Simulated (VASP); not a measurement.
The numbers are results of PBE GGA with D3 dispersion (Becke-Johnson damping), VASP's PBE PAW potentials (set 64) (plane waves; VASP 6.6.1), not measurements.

VASP input:

KPOINTS_OPT:
```
k-points along high-symmetry lines
15
Line-mode
Reciprocal
  0.000000   0.000000   0.000000 ! GAMMA
  0.500000   0.000000   0.000000 ! M

  0.500000   0.000000   0.000000 ! M
  0.333333   0.333333   0.000000 ! K

  0.333333   0.333333   0.000000 ! K
  0.000000   0.000000   0.000000 ! GAMMA
```

INCAR:
```
LASPH=.True.   # aspherical one-centre terms
NELM=100   # most electronic steps
SYSTEM=PtTe2 monolayer
ALGO=Normal   # blocked Davidson
LVHAR=.True.
EDIFF=1E-6   # SCF stop (eV)
SIGMA=0.05
IDIPOL=3
PREC=Accurate
LWAVE=.False.
LDIPOL=.True.
LORBIT=11   # lm-projected
GGA=PE
ISIF=2   # forces and stress, cell fixed
LREAL=.False.
ENCUT=400   # plane-wave cut-off (eV)
ISMEAR=0
IVDW=12
LMAXMIX=6
ISYM=0
LCHARG=.False.
DIPOL=0.5 0.5 0.5
```

### KPOINTS
```
Regular mesh
0
gamma
 18 18 1
0 0 0
```

**POSCAR**
```
PtTe2 monolayer
1.0
  3.9753350021   0.0000000000   0.0000000000
 -1.9876675011   3.4427407323   0.0000000000
  0.0000000000   0.0000000000  19.1682491237
Te Pt
2 1
Cartesian
  1.9876694887   1.1475790965   8.1780401143
 -0.0000019877   2.2951616358  10.9902090094
  0.0000000000   0.0000000000   9.5841245619
```

POTCAR, in this order: Te Pt (PBE.64 set). Program: vasp_std.

Output

**OSZICAR**
```
       N       E                     dE             d eps       ncg     rms          rms(c)
DAV:   1     0.142077692233E+03    0.14208E+03   -0.63760E+03  4920   0.868E+02
DAV:   2    -0.233690835667E+00   -0.14231E+03   -0.13711E+03  7576   0.166E+02
DAV:   3    -0.137118249154E+02   -0.13478E+02   -0.13245E+02  6355   0.614E+01
DAV:   4    -0.139770459689E+02   -0.26522E+00   -0.26497E+00  7339   0.986E+00
DAV:   5    -0.139806998780E+02   -0.36539E-02   -0.36538E-02  7885   0.110E+00    0.119E+01
DAV:   6    -0.136276804041E+02    0.35302E+00   -0.28703E+00  5172   0.162E+01    0.744E+00
DAV:   7    -0.135300958636E+02    0.97585E-01   -0.94614E-01  5648   0.976E+00    0.303E+00
DAV:   8    -0.134815457504E+02    0.48550E-01   -0.10053E-01  6579   0.328E+00    0.842E-01
DAV:   9    -0.134779725492E+02    0.35732E-02   -0.38828E-02  6677   0.173E+00    0.305E-01
DAV:  10    -0.134779293589E+02    0.43190E-04   -0.28324E-03  6775   0.449E-01    0.242E-01
DAV:  11    -0.134779561012E+02   -0.26742E-04   -0.10684E-04  6727   0.710E-02    0.108E-01
DAV:  12    -0.134779444654E+02    0.11636E-04   -0.63631E-05  6089   0.755E-02    0.512E-02
DAV:  13    -0.134779930896E+02   -0.48624E-04   -0.35049E-05  5319   0.310E-02    0.349E-02
DAV:  14    -0.134780082449E+02   -0.15155E-04   -0.46956E-06  6425   0.173E-02    0.248E-02
DAV:  15    -0.134780312768E+02   -0.23032E-04   -0.37002E-06  4703   0.116E-02    0.167E-02
DAV:  16    -0.134780553841E+02   -0.24107E-04   -0.49901E-06  4834   0.809E-03    0.391E-03
DAV:  17    -0.134780584105E+02   -0.30265E-05   -0.90888E-07  4910   0.532E-03    0.590E-03
DAV:  18    -0.134780603327E+02   -0.19222E-05   -0.21195E-07  5197   0.326E-03    0.425E-03
DAV:  19    -0.134780631426E+02   -0.28098E-05   -0.25068E-07  4882   0.311E-03    0.124E-03
DAV:  20    -0.134780654030E+02   -0.22604E-05   -0.15615E-07  4840   0.128E-03    0.139E-03
DAV:  21    -0.134780669664E+02   -0.15635E-05   -0.31671E-08  4798   0.124E-03    0.463E-04
DAV:  22    -0.134780689021E+02   -0.19356E-05   -0.54324E-08  4000   0.149E-03    0.514E-04
DAV:  23    -0.134780694241E+02   -0.52200E-06   -0.10817E-08  4658   0.822E-04
   1 F= -.14515968E+02 E0= -.14515968E+02  d E =-.304753E-14
       N       E                     dE             ncg
```

### OUTCAR
```
------------------------ aborting loop because EDIFF is reached ----------------------------------------
 Edisp (eV)   -1.03790
  FORCE on cell =-STRESS in cart. coord.  units (eV):
  Direction    XX          YY          ZZ          XY          YZ          ZX
  --------------------------------------------------------------------------------------
  Total      -0.11310    -0.11312    -0.04760    -0.00002    -0.00002     0.00004
  in kB      -0.69074    -0.69085    -0.29072    -0.00013    -0.00014     0.00026
  external pressure =       -0.56 kB  Pullay stress =        0.00 kB
  volume of cell :      262.34
      direct lattice vectors                 reciprocal lattice vectors
     3.975335002  0.000000000  0.000000000     0.251551127  0.145233126  0.000000000
    -1.987667501  3.442740732  0.000000000     0.000000000  0.290466253  0.000000000
     0.000000000  0.000000000 19.168249124     0.000000000  0.000000000  0.052169606
  FREE ENERGIE OF THE ION-ELECTRON SYSTEM (eV)
  ---------------------------------------------------
  free  energy   TOTEN  =       -14.5159679463 eV

  energy  without entropy=      -14.5159679463  energy(sigma->0) =      -14.51596795

 total charge

# of ion       s       p       d       tot
------------------------------------------
    1        1.385   1.902   0.053   3.341
    2        1.385   1.902   0.053   3.341
    3        0.674   0.665   8.045   9.384
--------------------------------------------------
tot          3.445   4.470   8.151  16.066
```
(Selected blocks of OUTCAR.)

The cell holds a wide vacuum, so values per volume refer to the whole cell.

The cell is a sheet with vacuum, built from a generated structure.
